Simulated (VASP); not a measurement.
Output of a VASP run:

OSZICAR:
```
       N       E                     dE             d eps       ncg     rms          rms(c)
DAV:   1     0.235564260370E+03    0.23556E+03   -0.11899E+04   612   0.137E+03
DAV:   2     0.146167858277E+02   -0.22095E+03   -0.21584E+03   688   0.326E+02
DAV:   3    -0.780878001743E+01   -0.22426E+02   -0.21765E+02   814   0.110E+02
DAV:   4    -0.872903900575E+01   -0.92026E+00   -0.91853E+00   828   0.257E+01
DAV:   5    -0.874342788839E+01   -0.14389E-01   -0.14387E-01   764   0.274E+00    0.358E+00
DAV:   6    -0.855819127361E+01    0.18524E+00   -0.48620E-01   776   0.497E+00    0.243E+00
DAV:   7    -0.855475103925E+01    0.34402E-02   -0.18256E-01   748   0.223E+00    0.111E+00
DAV:   8    -0.855714936083E+01   -0.23983E-02   -0.23853E-02   640   0.148E+00    0.228E-01
DAV:   9    -0.855723075254E+01   -0.81392E-04   -0.31626E-03   658   0.465E-01    0.100E-01
DAV:  10    -0.855736934406E+01   -0.13859E-03   -0.41062E-04   640   0.166E-01    0.306E-02
DAV:  11    -0.855738863648E+01   -0.19292E-04   -0.51008E-05   744   0.444E-02    0.141E-02
DAV:  12    -0.855738993705E+01   -0.13006E-05   -0.11039E-05   688   0.198E-02    0.376E-03
DAV:  13    -0.855738999773E+01   -0.60682E-07   -0.86961E-07   708   0.608E-03
   1 F= -.94690601E+01 E0= -.94690601E+01  d E =-.946906E+01
```

**OUTCAR**
```
------------------------ aborting loop because EDIFF is reached ----------------------------------------
 Edisp (eV)   -0.91167
  FORCE on cell =-STRESS in cart. coord.  units (eV):
  Direction    XX          YY          ZZ          XY          YZ          ZX
  --------------------------------------------------------------------------------------
  Total       0.01756     0.01756    -0.02079     0.00000     0.00000    -0.00000
  in kB       0.22453     0.22453    -0.26576     0.00000     0.00000    -0.00000
  external pressure =        0.06 kB  Pullay stress =        0.00 kB
  volume of cell :      125.33
      direct lattice vectors                 reciprocal lattice vectors
     2.275698745 -3.941626007  0.000000000     0.219712737 -0.126851203  0.000000000
     2.275698745  3.941626007  0.000000000     0.219712737  0.126851203  0.000000000
     0.000000000  0.000000000  6.985923095     0.000000000  0.000000000  0.143145006
  FREE ENERGIE OF THE ION-ELECTRON SYSTEM (eV)
  ---------------------------------------------------
  free  energy   TOTEN  =        -9.4690600791 eV

  energy  without entropy=       -9.4690600791  energy(sigma->0) =       -9.46906008

 reached required accuracy - stopping structural energy minimisation
```
(Selected blocks of OUTCAR.)

**POSCAR**
```
PbI2
1
    2.2756987451    -3.9416260072     0.0000000000
    2.2756987451     3.9416260072     0.0000000000
    0.0000000000     0.0000000000     6.9859230950
Pb I
1 2
Direct
  1.0000000000   0.0000000000   0.0000000000
  0.3333330000   0.6666670000   0.2710688217
  0.6666670000   0.3333330000   0.7289311783
```

Write an INCAR and KPOINTS that could have produced this output.

Several could match; the one computed here: the input of the run itself, PBE GGA with D3 dispersion (Becke-Johnson damping), plane waves, VASP's PBE PAW potentials (set 64).

**KPOINTS**
```
Automatic mesh
0
Gamma
6 6 3
0 0 0
```

### INCAR
```
EDIFF  =  1E-7   # SCF stop (eV)
ENCUT  =  520   # plane-wave cut-off (eV)
ISMEAR  =  0   # Gaussian
SIGMA  =  0.05   # width (eV)
LCHARG  =  F
LREAL  =  F   # projection in real space or not
LWAVE  =  F
SYSTEM  =  PbI2
ALGO  =  Normal
IBRION  =  2
PREC  =  Accurate
ISIF  =  4
IVDW  =  12   # D3, Becke-Johnson
GGA  =  PE
LMAXMIX  =  4   # l cut-off of mixed one-centre charges
LASPH  =  T   # aspherical one-centre terms
NSW  =  30   # most ionic steps
EDIFFG  =  -0.01   # ionic stop
NELM  =  100
```

POTCAR, in this order: Pb_d I (PBE.64 set). Program: vasp_std.

The compound is PbI2 in the 1T layered structure. It was relaxed first.
